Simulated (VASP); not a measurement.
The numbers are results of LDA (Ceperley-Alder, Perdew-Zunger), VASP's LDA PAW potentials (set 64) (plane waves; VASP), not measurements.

VASP input:

File POSCAR:
```
Li2Se
1
    0.0000000000     2.5821279469     2.5821279469
    2.5821279469     0.0000000000     2.5821279469
    2.5821279469     2.5821279469     0.0000000000
Li Se
2 1
Direct
  0.2500000000   0.2500000000   0.2500000000
  0.7500000000   0.7500000000   0.7500000000
  0.0000000000   0.0000000000   0.0000000000
```

INCAR:
```
LASPH = .TRUE.   # aspherical one-centre terms
EDIFF = 1E-6   # SCF stop (eV)
EDIFFG = -0.02   # ionic stop
ISIF = 3
LMAXMIX = 4   # l cut-off of mixed one-centre charges
NSW = 40
SYSTEM = Li2Se
SIGMA = 0.05
ISMEAR = 0   # Gaussian
ALGO = Normal   # blocked Davidson
PREC = Accurate
IBRION = 2   # conjugate gradients
ENCUT = 620   # plane-wave cut-off (eV)
PSTRESS = 450   # kbar
LWAVE = .FALSE.
LREAL = .FALSE.
NELM = 100   # most electronic steps
LCHARG = .FALSE.
```

KPOINTS:
```
Automatic mesh
0
Gamma
7 7 7
0 0 0
```

POTCAR, in this order: Li_sv Se (LDA.64 set). Program: vasp_std.

What VASP printed:

### OSZICAR
```
       N       E                     dE             d eps       ncg     rms          rms(c)
DAV:   1     0.458578759609E+02    0.45858E+02   -0.66842E+03   400   0.139E+03
DAV:   2    -0.521307185147E+01   -0.51071E+02   -0.48800E+02   482   0.228E+02
DAV:   3    -0.111892021511E+02   -0.59761E+01   -0.59541E+01   714   0.598E+01
DAV:   4    -0.113237662947E+02   -0.13456E+00   -0.13438E+00   506   0.112E+01
DAV:   5    -0.113253606642E+02   -0.15944E-02   -0.15942E-02   582   0.113E+00    0.363E+00
DAV:   6    -0.111253440579E+02    0.20002E+00   -0.26742E-01   430   0.251E+00    0.233E+00
DAV:   7    -0.110877208377E+02    0.37623E-01   -0.15962E-01   546   0.204E+00    0.891E-01
DAV:   8    -0.110875480191E+02    0.17282E-03   -0.16343E-02   488   0.998E-01    0.234E-01
DAV:   9    -0.110874519080E+02    0.96111E-04   -0.69342E-04   502   0.182E-01    0.995E-02
DAV:  10    -0.110874568510E+02   -0.49430E-05   -0.49068E-05   528   0.719E-02    0.238E-02
DAV:  11    -0.110874569002E+02   -0.49237E-07   -0.46358E-06   518   0.260E-02
   1 F= -.14165946E+01 E0= -.14165946E+01  d E =-.141659E+01
       N       E                     dE             d eps       ncg     rms          rms(c)
DAV:   1    -0.103363431684E+02    0.75111E+00   -0.15737E+01   432   0.384E+01    0.620E+00
DAV:   2    -0.991216827432E+01    0.42417E+00   -0.15922E+00   442   0.116E+01    0.316E+00
DAV:   3    -0.974388084310E+01    0.16829E+00   -0.44522E-01   422   0.428E+00    0.165E+00
DAV:   4    -0.974038731280E+01    0.34935E-02   -0.30512E-02   578   0.124E+00    0.564E-01
DAV:   5    -0.973910198749E+01    0.12853E-02   -0.78164E-03   568   0.615E-01    0.210E-01
DAV:   6    -0.973872112968E+01    0.38086E-03   -0.72272E-04   530   0.284E-01    0.646E-02
DAV:   7    -0.973872827819E+01   -0.71485E-05   -0.83999E-05   502   0.813E-02    0.176E-02
DAV:   8    -0.973872733892E+01    0.93927E-06   -0.45836E-06   440   0.261E-02
   2 F= -.14879719E+01 E0= -.14879719E+01  d E =-.713773E-01
       N       E                     dE             d eps       ncg     rms          rms(c)
DAV:   1    -0.104803473845E+02   -0.74162E+00   -0.24042E+00   420   0.136E+01    0.221E+00
DAV:   2    -0.104139169041E+02    0.66430E-01   -0.34939E-01   562   0.481E+00    0.131E+00
DAV:   3    -0.103860025588E+02    0.27914E-01   -0.60893E-02   428   0.158E+00    0.528E-01
DAV:   4    -0.103851322719E+02    0.87029E-03   -0.49443E-03   590   0.479E-01    0.246E-01
DAV:   5    -0.103850041833E+02    0.12809E-03   -0.59592E-04   720   0.176E-01    0.640E-02
DAV:   6    -0.103849820863E+02    0.22097E-04   -0.29629E-05   584   0.664E-02    0.168E-02
DAV:   7    -0.103849821385E+02   -0.52200E-07   -0.12245E-05   528   0.313E-02    0.573E-03
DAV:   8    -0.103849819944E+02    0.14408E-06   -0.60849E-07   244   0.836E-03
   3 F= -.15678508E+01 E0= -.15678508E+01  d E =-.151256E+00
```

File OUTCAR:
```
------------------------ aborting loop because EDIFF is reached ----------------------------------------
  FORCE on cell =-STRESS in cart. coord.  units (eV):
  Direction    XX          YY          ZZ          XY          YZ          ZX
  --------------------------------------------------------------------------------------
  Total        8.7971756      8.7971756      8.7971756      0.0000000      0.0000000     -0.0000000
  in kB      448.9815274    448.9815274    448.9815274      0.0000000      0.0000000     -0.0000000
  external PRESSURE =      -1.0184726 kB  Pullay stress =     450.0000000 kB
  volume of cell :       31.39
      direct lattice vectors                 reciprocal lattice vectors
     0.000000000  2.503793218  2.503793218    -0.199697002  0.199697002  0.199697002
     2.503793218  0.000000000  2.503793218     0.199697002 -0.199697002  0.199697002
     2.503793218  2.503793218 -0.000000000     0.199697002  0.199697002 -0.199697002
 POSITION                                       TOTAL-FORCE (eV/Angst)
 -----------------------------------------------------------------------------------
      1.25190      1.25190      1.25190        -0.000000     -0.000000     -0.000000
      3.75569      3.75569      3.75569         0.000000      0.000000      0.000000
      0.00000      0.00000      0.00000         0.000000      0.000000      0.000000
 -----------------------------------------------------------------------------------
    total drift:                                0.000000     -0.000000      0.000000
  FREE ENERGIE OF THE ION-ELECTRON SYSTEM (eV)
  ---------------------------------------------------
  free  energy   TOTEN  =       -10.3849819944 eV

  energy  without entropy=      -10.3849819944  energy(sigma->0) =      -10.38498199
  enthalpy is  TOTEN    =        -1.5678507973 eV   P V=        8.8171311971

 reached required accuracy - stopping structural energy minimisation
```
(Selected blocks of OUTCAR.)

File CONTCAR:
```
Li2Se
   1.00000000000000
     0.0000000000000000    2.5037932176634969    2.5037932176634969
     2.5037932176634969    0.0000000000000000    2.5037932176634969
     2.5037932176634969    2.5037932176634969   -0.0000000000000000
  Li              Se
     2     1
Direct
     0.2500000000000000    0.2500000000000000    0.2500000000000000
     0.7500000000000000    0.7500000000000000    0.7500000000000000
     0.0000000000000000    0.0000000000000000    0.0000000000000000
```

File OUTCAR:
```
 val. band max:        5.4312164760   @ k =   0.0000   0.0000   0.0000

 cond. band min:       7.5215045008   @ k =   0.4286   0.4286   0.0000


 Fermi energy:         5.7066423414

 k-point     1 :       0.0000    0.0000    0.0000
  band No.  band energies     occupation
      1     -38.3580      2.00000
      2     -38.1441      2.00000
      3      -7.9996      2.00000
      4       5.4312      2.00000
      5       5.4312      2.00000
      6       5.4312      2.00000
      7      10.6920      0.00000
      8      10.6920      0.00000
      9      10.6920      0.00000
     10      11.6110      0.00000

 k-point     2 :       0.1429    0.0000    0.0000
  band No.  band energies     occupation
      1     -38.3457      2.00000
      2     -38.1528      2.00000
      3      -7.8690      2.00000
      4       3.9012      2.00000
      5       5.1274      2.00000
      6       5.1274      2.00000
      7      11.2240      0.00000
      8      11.2240      0.00000
      9      11.4117      0.00000
     10      12.7733      0.00000

 k-point     3 :       0.2857    0.0000    0.0000
  band No.  band energies     occupation
      1     -38.3120      2.00000
      2     -38.1787      2.00000
      3      -7.5306      2.00000
      4       1.6618      2.00000
      5       4.6087      2.00000
      6       4.6087      2.00000
      7      11.5343      0.00000
      8      11.5343      0.00000
      9      12.2306      0.00000
     10      14.6690      0.00000

 k-point     4 :       0.4286    0.0000    0.0000
  band No.  band energies     occupation
      1     -38.2660      2.00000
      2     -38.2184      2.00000
      3      -7.1944      2.00000
      4       0.2484      2.00000
      5       4.2881      2.00000
      6       4.2881      2.00000
      7      11.1346      0.00000
      8      11.1346      0.00000
      9      13.0327      0.00000
     10      15.4412      0.00000

 k-point     5 :       0.1429    0.1429    0.0000
...
```

Energy and stress use the plane-wave basis of the starting cell.

The compound is Li2Se in the antifluorite structure. This run relaxes it under an external pressure of 45 GPa. Symmetry was kept, so distortions that lower it aren't found.
